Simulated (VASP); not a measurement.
```
TiSe2
1.0
    1.80540    -3.12704     0.00000
    1.80540     3.12704     0.00000
    0.00000     0.00000     6.13020
Ti Se
1 2
Direct
  0.00000   0.00000   0.00000
  0.33333   0.66667   0.25500
  0.66667   0.33333   0.74500
```

The numbers are results of PBE GGA + U (Dudarev), VASP's PBE PAW potentials (set 64) (plane waves; VASP 6.6.1), not measurements. Run with 400 eV cut-off, 9×9×5 Γ-centred mesh, first-order Methfessel-Paxton smearing of 0.10 eV, potentials Ti_sv Se, U − J: Ti 1.00 eV.

Give the stress tensor in GPa (positive for a compressed cell).

```
-2.96   0.00   0.00
 0.00  -2.96   0.00
 0.00   0.00  -1.87
```
The pressure is its mean diagonal, -2.60 GPa.

The compound is TiSe2 in the 1T layered structure. The cell was not relaxed at this level. The run is one of a series of settings (LDAU = .TRUE., LDAUJ = 0 0, LDAUL = 2 -1, LDAUTYPE = 2, LDAUU = 1.0 0 against the base run), some of them coarse on purpose.
